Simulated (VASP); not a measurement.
All values below come from optB86b-vdW, VASP's PBE PAW potentials (set 64) (plane waves; VASP).

VASP input:

### KPOINTS
```
kpoints
0
G
15 15 15
0 0 0
```

**INCAR**
```
SYSTEM = TiN
PREC = Accurate
ENCUT = 520
EDIFF = 1E-7
NELM = 100
ALGO = Normal
LREAL = .FALSE.
LASPH = .TRUE.
ISMEAR = 1
SIGMA = 0.1
GGA = MK
PARAM1 = 0.1234
PARAM2 = 1.0
LUSE_VDW = .TRUE.
AGGAC = 0.0
LMAXMIX = 4
LWAVE = .FALSE.
LCHARG = .FALSE.
ISIF = 2
```

**POSCAR**
```
TiN
1
    0.0000000000     2.0936886556     2.0936886556
    2.0936886556     0.0000000000     2.0936886556
    2.0936886556     2.0936886556     0.0000000000
Ti N
1 1
Direct
  0.0000000000   0.0000000000   0.0000000000
  0.5000000000   0.5000000000   0.5000000000
```

POTCAR, in this order: Ti_sv N (PBE.64 set). Program: vasp_std.

Question: What does the run give for the energy per atom (σ→0), pressure, band gap (on the k-mesh)?

Answer: 
```
Quantity                                                     Value
------------------------  ----------------------------------------
energy per atom (σ→0)                           -762.6 kJ/mol-atom
band gap (on the k-mesh)  none (metal, semimetal or under 0.01 eV)
pressure                                                  9.27 GPa
```

### OSZICAR
```
...
DAV:  10    -0.158091416520E+02    0.29218E-02   -0.62530E-02  3144   0.384E+00    0.544E-01
DAV:  11    -0.158076311211E+02    0.15105E-02   -0.70916E-03  3156   0.128E+00    0.115E-01
DAV:  12    -0.158075670498E+02    0.64071E-04   -0.77817E-04  4064   0.437E-01    0.351E-02
DAV:  13    -0.158075612944E+02    0.57554E-05   -0.95420E-05  3536   0.145E-01    0.848E-03
DAV:  14    -0.158075617360E+02   -0.44161E-06   -0.35725E-06  3344   0.233E-02    0.211E-03
DAV:  15    -0.158075616268E+02    0.10916E-06   -0.41726E-07  3336   0.862E-03    0.126E-03
DAV:  16    -0.158075616442E+02   -0.17330E-07   -0.43316E-08  1540   0.265E-03
   1 F= -.15807562E+02 E0= -.15807663E+02  d E =0.304005E-03
```

The compound is TiN in the rock salt structure. This cell is one point of a volume scan, at 0.97 of the reference volume. The electron count is odd and the run is not spin-polarised, which forces a metal.
